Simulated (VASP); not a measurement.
Computed with PBEsol GGA, VASP's PBE PAW potentials (set 64) (plane waves; VASP).

The input files of a VASP run:

**INCAR**
```
SYSTEM = VO2
PREC = Accurate
ENCUT = 520
EDIFF = 1E-6
NELM = 100
ALGO = Normal
LREAL = .FALSE.
LASPH = .TRUE.
ISMEAR = 1
SIGMA = 0.1
GGA = PS
LMAXMIX = 4
ISPIN = 2
MAGMOM = 2.0 2.0 0.0 0.0 0.0 0.0
LORBIT = 10
LWAVE = .FALSE.
LCHARG = .FALSE.
IBRION = 2
ISIF = 3
NSW = 60
EDIFFG = -0.02
```

File POSCAR:
```
VO2
1.0
  4.5409801394   0.0000000000   0.0000000000
  0.0000000000   4.5409801394   0.0000000000
  0.0000000000   0.0000000000   2.8013176820
V O
2 4
Cartesian
  0.0000000000   4.5409801394   0.0000000000
  2.2704900697   2.2704900697   1.4006588410
  1.3558879077   1.3558879077   0.0000000000
  3.6263779774   0.9146021620   1.4006588410
  0.9146021620   3.6263779774   1.4006588410
  3.1850922317   3.1850922317   0.0000000000
```

### KPOINTS
```
Automatic mesh
0
Gamma
6 6 10
0 0 0
```

POTCAR, in this order: V_sv O (PBE.64 set). Program: vasp_std.

What VASP printed:

File OUTCAR:
```
 ion  position               nearest neighbor table
   1  0.000  0.000  0.000-   4 1.91   5 1.91   4 1.91   5 1.91   3 1.92   6 1.92
   2  0.500  0.500  0.500-   3 1.91   6 1.91   3 1.91   6 1.91   5 1.92   4 1.92
   3  0.299  0.299  0.000-   2 1.91   2 1.91   1 1.92
   4  0.799  0.201  0.500-   1 1.91   1 1.91   2 1.92
   5  0.201  0.799  0.500-   1 1.91   1 1.91   2 1.92
   6  0.701  0.701  0.000-   2 1.91   2 1.91   1 1.92
  LATTYP: Found a simple tetragonal cell.
 ALAT       =     4.5409801394
 C/A-ratio  =     0.6168971447
 Subroutine PRICEL returns:
 Original cell was already a primitive cell.
 Subroutine GETGRP returns: Found 16 space group operations
The static configuration has the point symmetry D_2h.
 The point group associated with its full space group is D_4h.
The dynamic configuration has the point symmetry D_2h.
The overall configuration has the point symmetry D_2h.
 Subroutine INISYM returns: Found 16 space group operations
 Subroutine IBZKPT returns following result:
 Found     60 irreducible k-points:

 Following reciprocal coordinates:
            Coordinates               Weight
  0.000000  0.000000  0.000000      1.000000
  0.166667  0.000000  0.000000      4.000000
  0.333333  0.000000  0.000000      4.000000
  0.500000  0.000000  0.000000      2.000000
  0.166667  0.166667  0.000000      4.000000
  0.333333  0.166667  0.000000      8.000000
  0.500000  0.166667  0.000000      4.000000
  0.333333  0.333333  0.000000      4.000000
  0.500000  0.333333  0.000000      4.000000
  0.500000  0.500000  0.000000      1.000000
  0.000000  0.000000  0.100000      2.000000
  0.166667  0.000000  0.100000      8.000000
  0.333333  0.000000  0.100000      8.000000
  0.500000  0.000000  0.100000      4.000000
  0.166667  0.166667  0.100000      8.000000
  0.333333  0.166667  0.100000     16.000000
  0.500000  0.166667  0.100000      8.000000
...
```

File OSZICAR:
```
       N       E                     dE             d eps       ncg     rms          rms(c)
DAV:   1     0.639996576423E+03    0.64000E+03   -0.28287E+04  7704   0.173E+03
DAV:   2    -0.824493489857E+01   -0.64824E+03   -0.61707E+03  8496   0.525E+02
DAV:   3    -0.687625983848E+02   -0.60518E+02   -0.59375E+02  9104   0.160E+02
DAV:   4    -0.699888291008E+02   -0.12262E+01   -0.12171E+01  9144   0.230E+01
DAV:   5    -0.700034398926E+02   -0.14611E-01   -0.14609E-01  8504   0.273E+00    0.518E+01
DAV:   6    -0.578042399036E+02    0.12199E+02   -0.10543E+02  8960   0.860E+01    0.219E+01
DAV:   7    -0.566934093094E+02    0.11108E+01   -0.50223E+01  9288   0.675E+01    0.227E+01
DAV:   8    -0.546200803156E+02    0.20733E+01   -0.54713E+00  8576   0.225E+01    0.484E+00
DAV:   9    -0.546409657580E+02   -0.20885E-01   -0.62477E-01  9736   0.589E+00    0.192E+00
DAV:  10    -0.546396919075E+02    0.12739E-02   -0.51383E-02  8712   0.211E+00    0.103E+00
DAV:  11    -0.546370697159E+02    0.26222E-02   -0.15585E-02  9040   0.861E-01    0.412E-01
DAV:  12    -0.546366653179E+02    0.40440E-03   -0.52893E-03  8848   0.537E-01    0.169E-01
DAV:  13    -0.546366891953E+02   -0.23877E-04   -0.29656E-04  9272   0.155E-01    0.781E-02
DAV:  14    -0.546366847786E+02    0.44168E-05   -0.81745E-05  8600   0.753E-02    0.350E-02
DAV:  15    -0.546366805306E+02    0.42480E-05   -0.27568E-05  8792   0.383E-02    0.114E-02
DAV:  16    -0.546366800915E+02    0.43904E-06   -0.28579E-06  6264   0.156E-02
   1 F= -.54636680E+02 E0= -.54636902E+02  d E =-.546367E+02  mag=     1.9665
       N       E                     dE             d eps       ncg     rms          rms(c)
DAV:   1    -0.546383610682E+02   -0.16805E-02   -0.11679E-01  7696   0.305E+00    0.425E-01
DAV:   2    -0.546373961920E+02    0.96488E-03   -0.51842E-03  7840   0.740E-01    0.150E-01
DAV:   3    -0.546371975686E+02    0.19862E-03   -0.13915E-03  9424   0.289E-01    0.129E-01
DAV:   4    -0.546370687672E+02    0.12880E-03   -0.49360E-04  8512   0.237E-01    0.391E-02
DAV:   5    -0.546370619999E+02    0.67673E-05   -0.36215E-05  8864   0.528E-02    0.176E-02
DAV:   6    -0.546370603737E+02    0.16263E-05   -0.30066E-06  6560   0.143E-02    0.684E-03
DAV:   7    -0.546370602051E+02    0.16858E-06   -0.67974E-07  4392   0.619E-03
   2 F= -.54637060E+02 E0= -.54637323E+02  d E =-.380114E-03  mag=     1.9730
```

File OUTCAR:
```
------------------------ aborting loop because EDIFF is reached ----------------------------------------
  FORCE on cell =-STRESS in cart. coord.  units (eV):
  Direction    XX          YY          ZZ          XY          YZ          ZX
  --------------------------------------------------------------------------------------
  Total       -0.0558143     -0.0558143      0.0039570     -0.0000000      0.0000000      0.0000000
  in kB       -1.5457511     -1.5457511      0.1095867     -0.0000000      0.0000000      0.0000000
  external PRESSURE =      -0.9939718 kB  Pullay stress =       0.0000000 kB
  volume of cell :       57.85
      direct lattice vectors                 reciprocal lattice vectors
     4.540665630 -0.000000000  0.000000000     0.220232028 -0.000000000  0.000000000
     0.000000000  4.540665630  0.000000000     0.000000000  0.220232028  0.000000000
     0.000000000  0.000000000  2.805933473     0.000000000  0.000000000  0.356387637
  FREE ENERGIE OF THE ION-ELECTRON SYSTEM (eV)
  ---------------------------------------------------
  free  energy   TOTEN  =       -54.6370602051 eV

  energy  without entropy=      -54.6378488409  energy(sigma->0) =      -54.63732308

 total charge

# of ion       s       p       d       tot
------------------------------------------
    1        2.295   6.362   2.958  11.615
    2        2.295   6.362   2.958  11.615
    3        1.568   3.469   0.000   5.037
    4        1.568   3.469   0.000   5.037
    5        1.568   3.469   0.000   5.037
    6        1.568   3.469   0.000   5.037
--------------------------------------------------
tot         10.864  26.599   5.915  43.378

 magnetization (x)

# of ion       s       p       d       tot
------------------------------------------
    1        0.012   0.012   0.989   1.014
    2        0.012   0.012   0.989   1.014
    3       -0.002  -0.042   0.000  -0.044
    4       -0.002  -0.042   0.000  -0.044
    5       -0.002  -0.042   0.000  -0.044
    6       -0.002  -0.042   0.000  -0.044
--------------------------------------------------
tot          0.017  -0.144   1.978   1.851

 reached required accuracy - stopping structural energy minimisation
```
(Selected blocks of OUTCAR.)

### CONTCAR
```
VO2
   1.00000000000000
     4.5406656301751092   -0.0000000000000000    0.0000000000000000
     0.0000000000000000    4.5406656301751092    0.0000000000000000
     0.0000000000000000    0.0000000000000000    2.8059334731599370
  V               O
     2     4
Direct
     1.0000000000000000    0.0000000000000000    0.0000000000000000
     0.5000000000000000    0.5000000000000000    0.5000000000000000
     0.2988632817898483    0.2988632817898483    1.0000000000000000
     0.7988632817898483    0.2011367182101517    0.5000000000000000
     0.2011367182101517    0.7988632817898483    0.5000000000000000
     0.7011367182101517    0.7011367182101517    0.0000000000000000
```

The moments were started parallel, and other spin orders were not tried in this run.

The structure was generated: VO2 was put into the rutile type (P4_2/mnm), which need not be its known phase. This run relaxes it. Symmetry was kept, so distortions that lower it aren't found. The start is the result of an earlier pass.
